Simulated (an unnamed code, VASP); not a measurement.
# SiC in two plane-wave programs, part 2 of 2

Aim: how closely do two programs agree when they are given the same cell, functional and k mesh? Of the first pair: The cell is taken from a series of runs on this material, whose earlier steps may have relaxed, scaled, displaced or heated it; both programs get it as it stands.

VASP 6.6.1 and the unnamed code.

So far: The structure; VASP: relaxation of cell and atoms, PBEsol; the unnamed code: relaxation of cell and atoms, PBEsol.

## Step 4: Differences

Known differences besides the potentials themselves: the unnamed code makes its cores anew for this functional, VASP keeps those of its PBE data sets; the unnamed code adds a Pulay correction to the stress that steers its cell, VASP none. Total energies have different zeros and are not compared.

The two programs side by side:

```csv
quantity,unnamed code,VASP,difference
volume (Å³),16.42,16.44,-0.17 %
"edge a after relaxation, in the typed setting (Å)",2.853,2.854,-0.06 %
```

## Step 5: unnamed code: relaxation, PBEsol

This run makes the geometry at which the two programs are then compared. This pair takes another cell of the material, with 4 atoms against 2 for the pair before.

The structure compared here is the end of the unnamed-code relaxation.

The input, input.yaml:

```yaml
crystal:
  lattice:
    - [2.82416508, 0.0, 0.0]
    - [0.0, 2.82416508, 0.0]
    - [0.0, 0.0, 4.05852089]
  atoms:
    - { symbol: Si, position: [0.0, 0.0, 0.0] }
    - { symbol: Si, position: [0.5, 0.5, 0.5] }
    - { symbol: C, position: [1.0, 0.0, 0.5] }
    - { symbol: C, position: [0.5, 0.5, 0.0] }
kpoints:
  mp_grid: { grid: [15, 15, 11] }
scf:
  occupations: { method: fermi_dirac, width: 0.05 }
hamiltonian:
  xc: pbesol
  pseudopotentials: { kind: paw, paw: { folder: soft_1 }, xc_functional: pbe }
basis:
  ecutwfc: 600
output:
  forces: true
  stress: true
relax:
  f_tol: 0.005
  max_steps: 70
  cell: { stress_tol: 0.02, p_target: 0, fix: [a, b, alpha, beta, gamma] }
```

Launch:

```console
$ dft run input.yaml --threads 4 --pin off --max-ram 10240MiB --backend cpu --events-out ev --progress --plain --runs-dir out
```

Numbers of over 12 decimals in the logs are rounded to 6 here.

The log of the run:

```text
[...]
Crystal: 4 atoms, lattice volume = 32.370 Å³
Basis set: ecut = 600 eV, 1065 PW (Γ), exchange–correlation on 48×48×72 points (8 copies of the dense FFT grid, shifted against one another)
Bands: 12, of which v1, the nominal top of the filled ones, is band 8 counted from 1 (7 counted from 0)
Symmetry: 32 space group operations
[...]
k-points: 216 of 2475
[...]
P = ⅓ Tr σ = 3.2446 GPa (32.446 kbar)
--- Relaxed structure (3 steps of the walk, 3 accepted, 1 SCFs on fresh bases) ---
[...]
cell:  # Å, volume = 32.4529 Å³
    - [2.82416508, 0, 0.0]
    - [0, 2.82416508, 0.0]
    - [0.0, 0.0, 4.068865]
  atoms:
    - { symbol: Si, position: [0, 0, 0.0] }
    - { symbol: Si, position: [0.500000, 0.500000, 0.500000] }
    - { symbol: C, position: [1.000000, 0, 0.500000] }
    - { symbol: C, position: [0.500000, 0.500000, 0.0] }
[key lines of the parts left out:]
SCF converged after 4 iterations
Free energy (F): -1734.795420 eV
Fermi energy:    14.419744 eV
```

It took 5.3 s on 4 threads of Arm Neoverse V2, shared host; peak memory 0.43 GiB.

## Step 6: VASP: single point, PBEsol

The same cell, functional, mesh and smearing now go to VASP, with its own data sets.

The input, INCAR:

```
SYSTEM = SiC
PREC = Accurate
ENCUT = 600
EDIFF = 1E-06
NELM = 120
ISMEAR = -1
SIGMA = 0.05
LREAL = .FALSE.
ALGO = Normal
GGA = PS
NBANDS = 14
LORBIT = 11
LWAVE = .FALSE.
LCHARG = .FALSE.
ISIF = 2
LASPH = .TRUE.
GGA_COMPAT = .FALSE.
KPAR = 2
```

The input, POSCAR:

```
SiC
1.0
    2.8241650800      0.0000000000      0.0000000000
    0.0000000000      2.8241650800      0.0000000000
    0.0000000000      0.0000000000      4.0688647580
Si C
2 2
Direct
    0.0000000000      0.0000000000      0.0000000000
    0.5000000000      0.5000000000      0.5000000000
    0.0000000000      0.0000000000      0.5000000000
    0.5000000000      0.5000000000      0.0000000000
```

The input, KPOINTS:

```
Automatic mesh
0
Gamma
15 15 11
0 0 0
```

Potentials, in the order of the species: Si and C (PBE family, release 64).

Launch:

```console
$ mpirun -np 2 vasp_std
```

The log of the run:

```text
[banner, memory and clock lines left out]
running    2 mpi-ranks, on    1 nodes
[...]
[... a notice as in an earlier step ...]

 LDA part: xc-table for (Slater+PW92), standard interpolation
 POSCAR, INCAR and KPOINTS ok, starting setup
[...]
entering main loop
       N       E                     dE             d eps       ncg     rms          rms(c)
DAV:   1     0.291828072651E+02    0.29183E+02   -0.81975E+03  6088   0.115E+03
DAV:   2    -0.295299190057E+02   -0.58713E+02   -0.53055E+02  8074   0.182E+02
DAV:   3    -0.319485541399E+02   -0.24186E+01   -0.23997E+01  8274   0.333E+01
DAV:   4    -0.319652064520E+02   -0.16652E-01   -0.16646E-01  7164   0.318E+00
[...]
DAV:   9    -0.291986172796E+02    0.13843E-02   -0.32311E-03  7704   0.383E-01    0.178E-01
DAV:  10    -0.291985997062E+02    0.17573E-04   -0.16097E-04  7590   0.936E-02    0.355E-02
DAV:  11    -0.291985997067E+02   -0.50522E-09   -0.51002E-06  7608   0.228E-02
   1 F= -.29198600E+02 E0= -.29196353E+02  d E =-.449419E-02
```

Parts of OUTCAR (step 6):

```text
  Total        1.0805618      1.0805618      0.0764281      0.0000000      0.0000000      0.0000000
  in kB       53.3466023     53.3466023      3.7732026      0.0000000      0.0000000      0.0000000
  external PRESSURE =      36.8221357 kB  Pullay stress =       0.0000000 kB

 POSITION                                       TOTAL-FORCE (eV/Angst)
 -----------------------------------------------------------------------------------
      0.00000      0.00000      0.00000         0.000000      0.000000     -0.000000
      1.41208      1.41208      2.03443        -0.000000     -0.000000      0.000000
      0.00000      0.00000      2.03443         0.000000      0.000000     -0.000000
      1.41208      1.41208      0.00000        -0.000000     -0.000000     -0.000000
 -----------------------------------------------------------------------------------
    total drift:                                0.000000     -0.000000      0.000000

  FREE ENERGIE OF THE ION-ELECTRON SYSTEM (eV)
  ---------------------------------------------------
  free  energy   TOTEN  =       -29.1985997067 eV

  energy  without entropy=      -29.1941055142  energy(sigma->0) =      -29.19635261

[... 3 further parts left out ...]
[key lines of the parts left out:]
E-fermi :  12.6807
```

The run ends at a pressure of 3.68 GPa.

## Step 7: Comparison

What differs besides the data sets and the points named for the pairs above, as far as they apply: the unnamed code's pressure holds a Pulay correction, VASP's none. Total energies have different zeros and are not compared.

The two programs side by side:

```csv
quantity,unnamed code,VASP,difference
pressure (GPa),3.24,3.68,-0.44
```

## Step 8: What came out

```
difference in volume (relaxation of cell and atoms, PBEsol) : -0.17 %
difference in pressure (single point, PBEsol)               : -0.44 GPa
```

**Reading.** The difference in pressure is -0.44 GPa (single point, PBEsol), within the 1 GPa picked in this series as the mark of a large difference. Such differences can come from data sets, numerical settings and the points named under the comparisons, not from the functional's error against experiment.

[Lines on the potential files, build, host, timing and source positions are cut from VASP's logs without a mark.]

[Logs are printed without paths, hosts, clocks, repeated set-up lines and the standing remarks that a program may print on its own settings, such as how far it seeks lower states.]

[Hosts, paths, dates, database ids (printed as entryN), source tags and the programs' standing remarks are cut or masked in the printed files.]

[VASP runs that did not converge can be left out without a line of their own.]
